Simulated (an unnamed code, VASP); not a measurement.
## BiB2Sb: VASP beside the unnamed code

```xyz
4
Lattice="3.7932 0.0000 0.0000 0.0000 3.7932 0.0000 0.0000 0.0000 5.3646" Properties=species:S:1:pos:R:3 pbc="T T T"
Sb    0.0000    0.0000    0.0000
B     0.0000    1.8966    4.0868
B     1.8966    0.0000    1.2777
Bi    1.8966    1.8966    2.6823
```

The cell was built by a generator and needn't be a form met in nature.

Alike in both runs: task single point; functional HSE06; k mesh 4 × 4 × 2; no spin polarisation.

|  | VASP | unnamed code |
| --- | --- | --- |
| version | VASP 6.6.1 | unnamed code |
| potentials or method | VASP PAW PBE potentials, release 64 (Sb, B, Bi_d) | plane waves, PAW |
| plane-wave cutoff (eV) | 520 | 420 |
| occupations | gaussian, width 0.01 eV | fixed |
| valence electrons in the cell | 26 | 36 |

VASP gave:

| Property | Result |
| --- | --- |
| gap on the k mesh at the Fermi level (eV) | 1.21 |
| pressure (GPa) | -1.9 |
| largest component of the traceless stress (GPa) | 0.91 |
| rms of the force components (eV/Å) | 0.001 |

Problem. Estimate the unnamed code's values.

Solution. gap on the k mesh at the Fermi level (eV): 1.20; pressure (GPa): -1.5; largest component of the traceless stress (GPa): 0.88; rms of the force components (eV/Å): 0.010.

The two sets of potentials don't hold the same shells in valence. The unnamed code warned: «stress_exchange_threshold_loose».

Caveats: the k mesh is coarse (spacing up to 0.59 Å⁻¹), so the values aren't converged, least of all with exact exchange; the PAW data sets were made with another functional, which shifts forces and pressure a little (VASP); spin-orbit coupling is left out, which as a rule narrows the gap of such compounds by several tenths of an eV. A k mesh can miss the band edges.

Time and hardware:

|  | VASP | unnamed code |
| --- | --- | --- |
| wall time | not given | 15 s |
| run on | 1 core | 4 threads |
| processor | Intel Xeon Platinum 8488C (Sapphire Rapids) | not recorded |
| launch command | `mpirun -np 1 vasp_std > vasp.out` | `dft run input.yaml --threads 4 --pin off --max-ram 3686MiB --backend cpu --events-out ev --progress --plain --runs-dir out` |

Each run was timed once on a host shared with other jobs, which can slow it. A run may also have computed things that aren't shown. The unnamed code was a development build. These times show the scale of the cost.
